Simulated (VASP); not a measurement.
A VASP 6.6.1 single-point calculation on RbPbCl₃

INCAR

```
SIGMA = 1
NELM = 99
LREAL = .FALSE.
NSW = 0
ISMEAR = 0
NBANDS = 30
IBRION = -1
PREC = Accurate
EDIFF = 1E-7
LASPH = .TRUE.
LCHARG = .FALSE.
GGA = PE
ISIF = 2
LWAVE = .FALSE.
ENCUT = 520
```

KPOINTS

```
KPOINTS created by Atomic Simulation Environment
0
Gamma
4 4 4
0 0 0
```

POSCAR

```
Rb Pb Cl
 1.0000000000000000
     5.6013834617000002    0.0000000000000000    0.0000000000000000
     0.0000000000000000    5.6013834617000002    0.0000000000000000
     0.0000000000000000    0.0000000000000000    5.6013834617000002
 Rb  Pb  Cl
   1   1   3
Cartesian
  0.0000000000000000  0.0000000000000000  0.0000000000000000
  2.8006917308500001  2.8006917308500001  2.8006917308500001
  2.8006917308500001  2.8006917308500001  0.0000000000000000
  2.8006917308500001  0.0000000000000000  2.8006917308500001
  0.0000000000000000  2.8006917308500001  2.8006917308500001
```

The recommended PBE PAW datasets give the neutral cell 44 valence electrons.

Command

```
mpirun -np 1 vasp_std
```

OSZICAR

```
N       E                     dE             d eps       ncg     rms          rms(c)
DAV:   1     0.404468478772E+03    0.40447E+03   -0.19085E+04   600   0.134E+03
DAV:   2     0.311326919372E+02   -0.37334E+03   -0.35283E+03   684   0.319E+02
DAV:   3    -0.162429693485E+02   -0.47376E+02   -0.46757E+02   794   0.122E+02
DAV:   4    -0.181447920537E+02   -0.19018E+01   -0.18966E+01   916   0.286E+01
DAV:   5    -0.181942097578E+02   -0.49418E-01   -0.49399E-01   864   0.339E+00    0.550E+00
DAV:   6    -0.173374198573E+02    0.85679E+00   -0.14645E+00   854   0.120E+01    0.355E+00
DAV:   7    -0.172935742249E+02    0.43846E-01   -0.59986E-01   928   0.420E+00    0.197E+00
DAV:   8    -0.173050394660E+02   -0.11465E-01   -0.82215E-02   886   0.242E+00    0.323E-01
DAV:   9    -0.173015358919E+02    0.35036E-02   -0.20518E-02   952   0.114E+00    0.141E-01
DAV:  10    -0.173019095418E+02   -0.37365E-03   -0.23654E-03   754   0.314E-01    0.436E-02
DAV:  11    -0.173019330850E+02   -0.23543E-04   -0.24280E-04   968   0.111E-01    0.198E-02
DAV:  12    -0.173019340388E+02   -0.95378E-06   -0.34048E-05   818   0.679E-02    0.993E-03
DAV:  13    -0.173019335037E+02    0.53512E-06   -0.38624E-06   834   0.146E-02    0.354E-03
DAV:  14    -0.173019336495E+02   -0.14586E-06   -0.85479E-07   792   0.117E-02    0.589E-04
DAV:  15    -0.173019337411E+02   -0.91589E-07   -0.72154E-08   514   0.262E-03
   1 F= -.17301934E+02 E0= -.17279852E+02  d E =-.441629E-01
```

From OUTCAR

```
k-points           NKPTS =     10   k-points in BZ     NKDIM =     10   number of bands    NBANDS=     30

   NELECT =      44.0000    total number of electrons

   dimension x,y,z NGX =    42 NGY =   42 NGZ =   42
   dimension x,y,z NGXF=    84 NGYF=   84 NGZF=   84

  energy-cutoff  :      520.00
  volume of cell :      175.75
      direct lattice vectors                 reciprocal lattice vectors
     5.601383462  0.000000000  0.000000000     0.178527324  0.000000000  0.000000000
     0.000000000  5.601383462  0.000000000     0.000000000  0.178527324  0.000000000
     0.000000000  0.000000000  5.601383462     0.000000000  0.000000000  0.178527324

 k-points in reciprocal lattice and weights: KPOINTS created by Atomic Simulation Env
   0.00000000  0.00000000  0.00000000       0.016
   0.25000000  0.00000000  0.00000000       0.094
   0.50000000  0.00000000  0.00000000       0.047
   0.25000000  0.25000000  0.00000000       0.188
   0.50000000  0.25000000  0.00000000       0.188
   0.50000000  0.50000000  0.00000000       0.047
   0.25000000  0.25000000  0.25000000       0.125
   0.50000000  0.25000000  0.25000000       0.188
   ...

 E-fermi :   2.1583

 k-point     1 :       0.0000    0.0000    0.0000
  band No.  band energies     occupation
      1     -25.5777      2.00000
      2     -15.3863      2.00000
      3     -15.3863      2.00000
      4     -15.1368      2.00000
      5     -15.1368      2.00000
      6     -15.1368      2.00000
      7     -13.7581      2.00000
      8     -12.8705      2.00000
      9     -12.8705      2.00000
     10      -9.6335      2.00000
     11      -9.6335      2.00000
     12      -9.6335      2.00000
     13      -5.1845      2.00000
     14      -3.2810      2.00000
     15      -3.2810      2.00000
     16      -3.2810      2.00000
     17      -1.2109      2.00000
     18      -1.2109      2.00000
     19      -1.2109      2.00000
     20      -1.1593      2.00000
     21      -1.1593      2.00000
     22      -1.1593      2.00000
     23       4.2694      0.00283
     24       6.2006      0.00000
     25       6.2006      0.00000
     26       7.0645      0.00000
     27       7.0645      0.00000
     28       7.0645      0.00000
     29       7.6232      0.00000
     30       7.6232      0.00000

 k-point     2 :       0.2500    0.0000    0.0000
  band No.  band energies     occupation
      1     -25.5776      2.00000
      2     -15.3862      2.00000
      3     -15.3338      2.00000
      4     -15.1376      2.00000
      5     -15.1376      2.00000
      6     -15.1368      2.00000
      7     -13.6790      2.00000
      8     -13.0398      2.00000
      9     -12.8695      2.00000
     10      -9.6317      2.00000
     11      -9.6317      2.00000
     12      -9.6300      2.00000
     13      -5.7945      2.00000
     14      -3.2285      2.00000
     15      -3.2285      2.00000
     16      -2.2451      2.00000
     17      -1.2730      2.00000
     18      -1.2730      2.00000
     19      -1.2636      2.00000
     20      -1.1896      2.00000
     21      -1.1896      2.00000
     22      -1.0281      1.99999
     23       4.7849      0.00020
     24       6.0832      0.00000
     25       6.5388      0.00000
     26       6.6132      0.00000
     27       6.9644      0.00000
     28       6.9644      0.00000
     29       7.2919      0.00000
     30       7.9265      0.00000

 ...

  Total        1.5960556      1.5960556      1.5960556     -0.0000000     -0.0000000      0.0000000
  in kB       14.5503245     14.5503245     14.5503245     -0.0000000     -0.0000000      0.0000000
  external PRESSURE =      14.5503245 kB  Pullay stress =       0.0000000 kB

 POSITION                                       TOTAL-FORCE (eV/Angst)
 -----------------------------------------------------------------------------------
      0.00000      0.00000      0.00000         0.000000      0.000000      0.000000
      2.80069      2.80069      2.80069         0.000000      0.000000      0.000000
      2.80069      2.80069      0.00000         0.000000      0.000000      0.000000
      2.80069      0.00000      2.80069         0.000000      0.000000      0.000000
      0.00000      2.80069      2.80069         0.000000      0.000000      0.000000
 -----------------------------------------------------------------------------------
    total drift:                                0.000000     -0.000000     -0.000000

  FREE ENERGIE OF THE ION-ELECTRON SYSTEM (eV)
  ---------------------------------------------------
  free  energy   TOTEN  =       -17.3019337411 eV

  energy  without entropy=      -17.2577708076  energy(sigma->0) =      -17.27985227
```

It converged. Results: gap between bands v and c on the k mesh 1.97 eV; least direct gap on the k mesh 1.97 eV; pressure 1.5 GPa. Band v is the last that the valence electrons fill when counted band by band, and c is the next.

One setting is odd (smearing far too wide), but here it hardly changes the result.

On sound settings PBE gives a gap of 1.96 eV on its mesh and a pressure of 1.5 GPa for the intended cell. This run's energy (σ→0) differs from it by 3 meV an atom.

The run took about 42 s on one core of a shared host (Intel Xeon Platinum 8488C) and held 0.28 GiB at most.
